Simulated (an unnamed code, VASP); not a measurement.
## Cross-check of Al2Se3 (alpha-Al2Se3 ferroelectric layer bilayer, AA) between VASP and the unnamed code

Aim: how closely do two programs agree when they are given the same cell, functional and k mesh? Of the first pair: The structure shown is the start of the unnamed-code relaxation below; VASP solves that cell, so the two are compared at the walk's first step.

Method: plane waves, with VASP 6.6.1 beside it; PBE with D4, in the unnamed code.

### 1. Set-up

The cell holds 10 atoms: 6 Se and 4 Al. Cell: a = 3.790 Å, b = 3.790 Å, c = 63.624 Å, α = 90.0°, β = 90.0°, γ = 120.0°. Vacuum lies along c.

Structure file:

```cif
data_structure
_symmetry_space_group_name_H-M 'P 1'
_symmetry_Int_Tables_number 1
_cell_length_a 3.7900
_cell_length_b 3.7900
_cell_length_c 63.6242
_cell_angle_alpha 90.000
_cell_angle_beta 90.000
_cell_angle_gamma 120.000
_cell_volume 791.46
loop_
_atom_site_label
_atom_site_type_symbol
_atom_site_fract_x
_atom_site_fract_y
_atom_site_fract_z
_atom_site_occupancy
Se1 Se 0.00000 0.00000 0.37171 1
Se2 Se 0.33333 0.66667 0.42955 1
Se3 Se 0.00000 0.00000 0.47564 1
Se4 Se 0.00000 0.00000 0.52436 1
Se5 Se 0.33333 0.66667 0.58220 1
Se6 Se 0.00000 0.00000 0.62829 1
Al7 Al 0.33333 0.66667 0.39167 1
Al8 Al 0.66667 0.33333 0.45599 1
Al9 Al 0.33333 0.66667 0.54432 1
Al10 Al 0.66667 0.33333 0.60864 1
```

### 2. The unnamed code: relaxation, PBE with D4

The unnamed code runs on its default PAW (the set named soft_2) files.

The two programs are compared at the cell with which this relaxation starts, whose forces are those of its first step.

input.yaml reads:

```yaml
crystal:
  lattice:
    - [3.79, 0.0, 0.0]
    - [-1.895, 3.2822362803, 0.0]
    - [0.0, 0.0, 63.6242369205]
  atoms:
    - { symbol: Se, position: [0.0, 0.0, 0.3717136919] }
    - { symbol: Al, position: [0.3333333333, 0.6666666667, 0.3916744323] }
    - { symbol: Se, position: [0.3333333333, 0.6666666667, 0.4295530791] }
    - { symbol: Al, position: [0.6666666667, 0.3333333333, 0.4559916136] }
    - { symbol: Se, position: [0.0, 0.0, 0.4756382147] }
    - { symbol: Se, position: [0.0, 0.0, 0.5243617853] }
    - { symbol: Al, position: [0.3333333333, 0.6666666667, 0.5443225257] }
    - { symbol: Se, position: [0.3333333333, 0.6666666667, 0.5822011725] }
    - { symbol: Al, position: [0.6666666667, 0.3333333333, 0.608639707] }
    - { symbol: Se, position: [0.0, 0.0, 0.6282863081] }
  periodic: [true, true, false]
kpoints:
  mp_grid: { grid: [12, 12, 1] }
hamiltonian:
  xc: pbe
  dispersion: d4
scf:
  occupations: { method: fermi_dirac, width: 0.05 }
  convergence: { dr2_threshold: 1.0e-09 }
relax:
  f_tol: 0.004
  max_steps: 90
  cell: {}
output:
  write_potential: true
  write_density: true
  volumetric_format: npy
```

Started as:

```console
$ dft run input.yaml --threads 4 --pin off --max-ram 12288MiB --backend cpu --events-out ev --progress --plain --runs-dir out
```

Numbers of over 12 decimals in the logs are rounded to 6 here.

The log of the run:

```text
Warning: relax.cell: scf.convergence.dr2_threshold = 1e-9 eV is looser than the 1.4430733896e-10 eV advised for a relaxation that steers and ends on the stress (1e-10 eV for each atom of the cell: 10, times the square of relax.cell.stress_2d_tol = 0.05 N/m over 26.3 Å (the atoms' height at the walk's start and 5 Å past either face), 1.899e-2 GPa, over a crystal's default 0.05). What an SCF threshold leaves in a stress goes as its square root, and in the free energy as the threshold itself, and one threshold admits the most on a small cell: [figures from the program's tests cut] Set scf.convergence.dr2_threshold to 1.4430733896e-10 eV or tighter. [rest of the remark cut]
Engine: dft, x86_64-unknown-linux-gnu
Pseudopotentials: kind: paw
Pseudopotential: Se, paw, valence charge 16, recommended cutoff 420 eV (normal), Se.paw
Pseudopotential: Al, paw, valence charge 3, recommended cutoff 420 eV (normal), Al.paw
Functional definition: PBE
  parameter kappa = 0.804
  parameter beta = 0.066725
  exchange = pbe_x(kappa = kappa, mu = beta*pi^2/3)
  correlation = pbe_c(beta = beta)
Crystal: 10 atoms, lattice volume = 791.465 Å³
Basis set: ecut = 420 eV, 15513 PW (Γ), exchange–correlation on 54×54×864 points (8 copies of the dense FFT grid, shifted against one another)
Bands: 65, of which v1, the nominal top of the filled ones, is band 54 counted from 1 (53 counted from 0)
Symmetry: 6 space group operations
Space group: P3m1 (ITA 156), of the structure as read, at distance tolerance 9.3e-5 Å
k-points: 19 of 144 (time reversal used)
Non-local potential: Se, projectors of the file, l = 0: 2, l = 1: 2, l = 2: 3, l = 3: 1
Non-local potential: Al, projectors of the file, l = 0: 2, l = 1: 2, l = 2: 1
PAW form: soft (Blöchl's): semilocal exchange-correlation on the pseudo side does not see the compensation charge
PAW one-centre angular grid: Se, 590 points (default); XC on 64 Gauss nodes
PAW one-centre angular grid: Al, 110 points (default); XC on 64 Gauss nodes
Initial density: superposition of atomic densities (neutral atoms: chi_scale 0, normalization atom), corrected by the library's trained network
Initial wavefunctions: pseudopotential atomic-orbital guess
Functional: x = pbe(κ = 0.804, μ = 0.219515), c = pbe(β = 0.066725)
SCF iter   1: F=—  HF=-34975.257883 eV  |F-HF|=—  |Δ(HF+E_count)|=         —  Δρ=1.56e-3  dr2=1.25e0  ethr=1.77e-3  ⟨swp⟩=14.5  Hψ=6857  notcnv=0  defer=20
preconditioner: auto → Resta (q_TF=auto, 1.958 Å⁻¹)  ε∞=2.0  [insulator: Δε(μ)=1.383 eV  Ē_g=9.176 eV  σ=0.050 eV  W_gap=1.00  n_scr=92 (ndim 8)  ℏωp=9.1 eV  f_vac=0.687  D(μ)=0.00/eV (n_scr^D=0)  ε∞_Penn≈2.0  vacuum switching on, ρ_ref=6.1e-3 e/Å³]
SCF iter   2: F=—  HF=-34979.003662 eV  |F-HF|=—  |Δ(HF+E_count)|=    3.75e0  Δρ=2.93e-2  dr2=1.08e3  ethr=1.15e-3  ⟨swp⟩=5.4  Hψ=2206  notcnv=0  defer=92  recentre
preconditioner: auto → LDOS  [metal: Δε(μ)=0.026 eV  Ē_g=8.143 eV  σ=0.050 eV  W_gap=0.13  n_scr=92 (ndim 8)  ℏωp=9.0 eV  f_vac=0.687  D(μ)=5.42/eV (n_scr^D=22)  β→1.0]
SCF iter   3: F=—  HF=-34975.239406 eV  |F-HF|=—  |Δ(HF+E_count)|=    3.76e0  Δρ=1.20e-3  dr2=1.06e0  ethr=1.15e-3  ⟨swp⟩=4.3  Hψ=2189  notcnv=0  defer=41
SCF iter   4: F=—  HF=-34975.212653 eV  |F-HF|=—  |Δ(HF+E_count)|=   2.68e-2  Δρ=7.92e-4  dr2=7.44e-1  ethr=9.79e-4  ⟨swp⟩=2.2  Hψ=1737  notcnv=0  defer=48
SCF iter   5: F=—  HF=-34975.199746 eV  |F-HF|=—  |Δ(HF+E_count)|=   1.29e-2  Δρ=6.93e-4  dr2=6.17e-1  ethr=6.89e-4  ⟨swp⟩=1.9  Hψ=1417  notcnv=0  defer=52
SCF iter   6: F=—  HF=-34975.191344 eV  |F-HF|=—  |Δ(HF+E_count)|=   8.40e-3  Δρ=6.99e-4  dr2=5.51e-1  ethr=5.72e-4  ⟨swp⟩=1.8  Hψ=1311  notcnv=0  defer=62
SCF iter   7: F=—  HF=-34975.185011 eV  |F-HF|=—  |Δ(HF+E_count)|=   6.33e-3  Δρ=6.18e-4  dr2=4.91e-1  ethr=5.10e-4  ⟨swp⟩=1.7  Hψ=1458  notcnv=0  defer=74
SCF iter   8: F=—  HF=-34975.171483 eV  |F-HF|=—  |Δ(HF+E_count)|=   1.35e-2  Δρ=5.55e-4  dr2=3.82e-1  ethr=4.55e-4  ⟨swp⟩=1.9  Hψ=1352  notcnv=0  defer=74
SCF iter   9: F=—  HF=-34975.163189 eV  |F-HF|=—  |Δ(HF+E_count)|=   8.29e-3  Δρ=5.07e-4  dr2=3.20e-1  ethr=3.53e-4  ⟨swp⟩=1.8  Hψ=1338  notcnv=0  defer=77
SCF iter  10: F=—  HF=-34975.146458 eV  |F-HF|=—  |Δ(HF+E_count)|=   1.67e-2  Δρ=5.28e-4  dr2=1.58e-1  ethr=2.96e-4  ⟨swp⟩=2.4  Hψ=1570  notcnv=0  defer=79
SCF iter  11: F=—  HF=-34975.125589 eV  |F-HF|=—  |Δ(HF+E_count)|=   2.09e-2  Δρ=5.11e-4  dr2=6.95e-3  ethr=1.46e-4  ⟨swp⟩=3.8  Hψ=1858  notcnv=0  defer=76
[...]
basis re-selected at this cell: Δ(F+E_penalty+E_count) = +7.751e-4 eV, ΔP = -0.008 N/m vs the last step (what re-selecting the basis moved, of the pressure what is left beyond the Pulay correction that the steps carried, after the strain that the cell walked since its last selection, with what the two solves' SCF thresholds leave and, on support functions, any second-order correction that the steps lacked; it is no measure of the basis error at this ecutwfc). The dense FFT grid was sized anew with the basis: this SCF ran on 25×25×432 points, the steps before it on 27×27×432, so part of this shift can come from that change (see relax.cell in the input reference). [rest of the remark cut]
WARN: The output density's exchange-correlation potential varies sharply where the density is thin. Do not read a vacuum level from v_tot or v_xc, or from such a field of the output density. On a cell that repeats whose density bears no net charge and no dipole along the vacuum's axis use v_es (v_loc + v_h of the components); under efield.dipole_correction with no amplitude use v_es + v_field, which holds any externa [...]
SCF converged after 7 iterations
Free energy (F): -34975.738754 eV
Harris-Foulkes:  -34975.738754 eV  (|F-HF|=7.06e-10)
Internal energy: -34975.734674 eV  (E = F + TS)
E sigma→0 (E₀):  -34975.736714 eV
Entropy (-TS):   -0.004081 eV (-0.408 meV/atom)
Fermi energy:    -4.683294 eV
--- Per-component energies (eV) ---
  E_band       = -3675.276314
  E_kinetic    = 810.077495
  E_local      = -837589.667303  (includes V_loc(G=0)·N_el)
  E_nonlocal   = -3537.680879
  E_hartree    = 418023.806132
  E_xc         = -787.645378
  E_vxc        = -709.516839  (∫ρ·V_xc dr)
  E_paw        = -13334.378114  (= ΣΔE_a)
  E_vpaw       = 1303.898691  (= ΣTr[D̂ρ^β])
  E_aug_tail   = -0.003550  (compensation charges beyond the density's cutoff)
  E_ewald      = 401442.864001
  E_disp       = -3.107076  (pairwise vdW)
  E_smearing   = -0.004081  (= −TS)
  E_closure    = -0.000000  (closes the sum)
  Σ components = -34975.738754   (vs F -34975.738754, Δ=0.00e0)
--- Forces (eV/Å), atoms counted from 1 ---
  atom   1  Se     0.00000000     0.00000000     0.00011366
  atom   2  Al    -0.00000000    -0.00000000    -0.00039131
  atom   3  Se     0.00000000     0.00000000     0.00043141
  atom   4  Al     0.00000000     0.00000000    -0.00040192
  atom   5  Se    -0.00000000    -0.00000000     0.00020027
  atom   6  Se     0.00000000     0.00000000    -0.00011084
  atom   7  Al    -0.00000000    -0.00000000     0.00045395
  atom   8  Se     0.00000000     0.00000000    -0.00068942
  atom   9  Al     0.00000000     0.00000000     0.00069047
  atom  10  Se    -0.00000000    -0.00000000    -0.00028890
  max |Σ_I F_I| component: 7.38e-6 eV/Å
--- 2D stress c σ (N/m, compression-positive) ---
       -0.007815       0.000000       0.000000
        0.000000      -0.007815       0.000000
        0.000000       0.000000      -0.000000
  P = ½ c Tr σ = -0.0078 N/m
--- Band table (eV; the first three rows and the last of 19) ---
  k-point 0: bands = [... 50 lower, -5.2989, -5.2989, -4.8526, -4.8526, -4.3655, -3.1684, -2.7792, -2.2198, ... 7 higher]
  k-point 1: bands = [... 50 lower, -5.6712, -5.4952, -5.1998, -4.8087, -3.9507, -2.7857, -2.3995, -2.2326, ... 7 higher]
  k-point 2: bands = [... 50 lower, -6.0259, -5.8675, -5.6511, -4.8344, -3.5007, -2.7779, -2.3006, -1.9992, ... 7 higher]
  k-point 18: bands = [... 50 lower, -7.5699, -6.8235, -6.6323, -5.2522, -4.1414, -3.0381, -2.7031, -1.6179, ... 7 higher]
  the weakly bound empty levels are not read free of the cell's end (no_gap_told)
--- Relaxed structure (8 steps of the walk, 8 accepted, 1 SCFs on fresh bases) ---
  F+E_penalty+E_count = -34975.73875444 eV   max|allowed force component| = 6.902e-4 eV/Å   (the final SCF, on the basis selected at the relaxed cell)
  cell:  # Å, volume = 769.1329 Å³
    - [3.736148, -3.985847924891719e-18, 0]
    - [-1.868074, 3.235599, 0]
    - [0, 0, 63.6242369205]
  atoms:
    - { symbol: Se, position: [-1.4802973661453345e-17, -3.330669073907782e-17, 0.372300] }
    - { symbol: Al, position: [0.333333, 0.666667, 0.390221] }
    - { symbol: Se, position: [0.333333, 0.666667, 0.426571] }
    - { symbol: Al, position: [0.666667, 0.333333, 0.451151] }
    - { symbol: Se, position: [-1.4802973661453345e-17, -3.330669073907782e-17, 0.470569] }
    - { symbol: Se, position: [-1.4802973661453345e-17, -3.330669073907782e-17, 0.530436] }
    - { symbol: Al, position: [0.333333, 0.666667, 0.548350] }
    - { symbol: Se, position: [0.333333, 0.666667, 0.584714] }
    - { symbol: Al, position: [0.666667, 0.333333, 0.609316] }
    - { symbol: Se, position: [-1.4802973661453345e-17, -3.330669073907782e-17, 0.628756] }
```

Run time: 3 min. Hardware: 4 threads of Intel Xeon Platinum 8375C at 2.90GHz (Ice Lake), shared host; peak memory 1.9 GiB.

(Part 1 of 2 ends here.)

[Lines on the potential files, build, host, timing and source positions are cut from VASP's logs without a mark.]

[Logs are printed without paths, hosts, clocks, repeated set-up lines and the standing remarks that a program may print on its own settings, such as how far it seeks lower states.]

[Hosts, paths, dates, database ids (printed as entryN), source tags and the programs' standing remarks are cut or masked in the printed files.]

[VASP runs that did not converge can be left out without a line of their own.]
